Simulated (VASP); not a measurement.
# BN (F-43m) under uniaxial stress along [001], part 2 of 2

How do the elastic response and the band edges of BN follow uniaxial stress along [001]?

VASP 6.6.1, plane waves and PAW; the level of theory is named at each step.

So far. Step 5 (Band edges, r2SCAN with spin-orbit coupling): The run ends at a pressure of 14.82 GPa.

## Step 6: All members

Runs beyond LDA use the data sets made with LDA; this shifts their levels slightly, and their total energies have another zero (at TB-mBJ, which has no energy functional, they mean nothing).

The other members went through these steps as far as the tables show, with the same cutoff and, step by step, the same mesh; 42 runs are not shown. The session took 1.4 core hours (wall time by ranks) on a shared machine.

```
strain along the axis (%)  strain across the axis (%)  stress along the axis, tension positive (GPa)  energy above the unstrained row (meV/atom)  gap on the mesh, LDA (eV)
                   -2.000                       0.408                                        -14.952                                       5.605                      3.941
                   -1.500                       0.302                                        -11.237                                       3.195                      4.049
                   -1.000                       0.199                                         -7.508                                       1.458                      4.158
                   -0.500                       0.099                                         -3.767                                       0.390                      4.266
                        0                       0.004                                         -0.015                                       0.000                      4.375
                    0.500                      -0.090                                          3.738                                       0.290                      4.316
                    1.000                      -0.180                                          7.500                                       1.242                      4.258
                    1.500                      -0.267                                         11.263                                       2.866                      4.201
                    2.000                      -0.350                                         15.027                                       5.156                      4.145
```

Slopes at zero strain, from cubics through all rows: strain ratio -0.190, stress over strain 751 GPa.

Band edges at TB-mBJ with spin-orbit coupling, counted from the valence-band top at Γ, spin-orbit pairs averaged, with one row partly withheld:

```
strain along the axis (%)  gap (eV)  conduction band at Γ (eV)  Δ or X valley along z (eV)  Δ or X valley along x (eV)  L valley along [111] (eV)  L valley along [-111] (eV)  second valence level below the top (eV)  third valence level below the top (eV)
                   -2.000     5.384                     10.212                       5.384                       5.794                     11.178                      11.178                                    0.243                                   0.256
                   -1.500     5.490                     10.258                       5.490                       5.796                     11.248                      11.248                                    0.181                                   0.195
                   -1.000     5.596                     10.305                       5.596                       5.799                     11.304                      11.304                                    0.120                                   0.134
                   -0.500     5.702                     10.352                       5.702                       5.803                     11.342                      11.342                                    0.058                                   0.072
                        0     5.803                     10.392                       5.803                       5.803                     11.352                      11.352                                    0.000                                   0.020
                    0.500     5.747                     10.347                       5.846                       5.747                     11.280                      11.280                                    0.011                                   0.071
                    1.000     5.691                     10.301                           ?                       5.691                     11.183                      11.183                                    0.012                                   0.133
                    1.500     5.636                     10.255                       5.928                       5.636                     11.066                      11.066                                    0.013                                   0.197
                    2.000     5.581                     10.209                       5.969                       5.581                     10.936                      10.936                                    0.013                                   0.261
```

Band edges at r2SCAN with spin-orbit coupling, counted from the valence-band top at Γ, spin-orbit pairs averaged:

```
strain along the axis (%)  gap (eV)  conduction band at Γ (eV)  Δ or X valley along z (eV)  Δ or X valley along x (eV)  L valley along [111] (eV)  L valley along [-111] (eV)  second valence level below the top (eV)  third valence level below the top (eV)
                   -2.000     4.565                      9.433                       4.565                       5.014                     10.878                      10.878                                    0.234                                   0.249
                   -1.500     4.675                      9.485                       4.675                       5.010                     10.971                      10.971                                    0.174                                   0.189
                   -1.000     4.784                      9.537                       4.785                       5.006                     11.053                      11.053                                    0.115                                   0.130
                   -0.500     4.894                      9.590                       4.894                       5.004                     11.114                      11.114                                    0.055                                   0.071
                        0     4.998                      9.633                       4.998                       4.999                     11.132                      11.132                                    0.000                                   0.022
                    0.500     4.939                      9.586                       5.047                       4.939                     11.043                      11.043                                    0.013                                   0.070
                    1.000     4.880                      9.537                       5.095                       4.880                     10.914                      10.914                                    0.013                                   0.131
                    1.500     4.822                      9.488                       5.142                       4.822                     10.764                      10.764                                    0.014                                   0.192
                    2.000     4.764                      9.440                       5.188                       4.764                     10.604                      10.604                                    0.014                                   0.254
```

## Step 7: A fit to the known rows

The quantity to fit is the splitting of the Δ or X valleys (z less x) at TB-mBJ with spin-orbit coupling: -0.410, -0.306, -0.203, -0.101, -0.001, 0.099, 0.293, 0.388 eV in the rows shown.

A least-squares parabola through the 8 rows shown, with d the strain along the axis less the strain across it, in %: E = − 0.001076 d² + 0.1677 d − 1.70e-5 (eV), r.m.s. residual 3.9e-5 eV.

For the withheld row, d = 1.180, the fit gives 0.1963 eV.

## Step 8: Checking the prediction

The calculation gives 0.1964 eV, so the prediction is 0.0001 eV too low.

The splitting is Ξu times d, with d as a fraction, so the linear term gives Ξu = 16.8 eV.

## Step 9: What came out

- Poisson ratio: 0.190
- Young's modulus along the axis: 751 GPa
- gap of the unstrained cell, TB-mBJ with spin-orbit coupling: 5.80 eV
- gap of the unstrained cell, r2SCAN with spin-orbit coupling: 5.00 eV
- shear deformation potential Ξu of the Δ or X valleys: 16.8 eV
- error of the predicted row: -0.1 meV

In words: As a check, the curvature of the energy gives 752 GPa for the same modulus (energy per volume = E/2 × strain²), 0 % from the slope of the stress. The energy also has a linear term worth 0.29 GPa that the stress column lacks, a mark of the finite basis. At TB-mBJ with spin-orbit coupling the lowest conduction valley is Δ or X throughout, and the gap runs between 5.38 and 5.80 eV. At r2SCAN with spin-orbit coupling the lowest conduction valley is Δ or X throughout, and the gap runs between 4.57 and 5.00 eV. Hole masses are left out throughout, since the top bands are degenerate or cross in many series; of conduction masses, those of the Γ, L and (for Si and Ge under (001) strain) Δ valleys are kept where they change by under an eighth between rows. TB-mBJ is a potential fitted for gaps; it has no energy functional, so its total energies and forces mean nothing, and its bands tend to come out too narrow. r2SCAN opens gaps somewhat over GGA but leaves them below measured values as a rule. Δ or X levels are the lowest on their line, refined by a parabola unless they lie at X; the gap is read from all points sampled and can differ from the lowest valley by some meV, or by tens of meV where strain moves the valence top off Γ. Temperature, zero-point motion and excitons are left out.

Wall times in the study that this comes from, which may hold more runs than are used here (VASP, BN, 2 atoms, cutoff 600 eV), on shared hosts:

| run | level | k-mesh | hardware | runs | wall time |
| --- | --- | --- | --- | --- | --- |
| cell relaxation | LDA | 14×14×14 | 12 MPI ranks of Intel Xeon 6975P-C (Granite Rapids) | 2 | 1.4 to 2.2 s each |
| relaxation of atoms | LDA | 14×14×14 | 3 MPI ranks of Intel Xeon 6975P-C (Granite Rapids) | 16 | 2.4 to 4.4 s each |
| SCF and bands | TB-mBJ, spin-orbit | 11×11×11 | 3 MPI ranks of Intel Xeon 6975P-C (Granite Rapids) | 9 | 62 to 82 s each |
| SCF and bands | r2SCAN, spin-orbit | 11×11×11 | 3 MPI ranks of Intel Xeon 6975P-C (Granite Rapids) | 9 | 86 s to 1.8 min each |

[Lines on the potential files, build, host, timing and source positions are cut from VASP's logs without a mark.]

[Logs are printed without paths, hosts, clocks, repeated set-up lines and the standing remarks that a program may print on its own settings, such as how far it seeks lower states.]

[Hosts, paths, dates, database ids (printed as entryN), source tags and the programs' standing remarks are cut or masked in the printed files.]

[In band tables of VASP the shares of atoms and orbitals are scaled to a sum of 1 inside the atoms' spheres.]
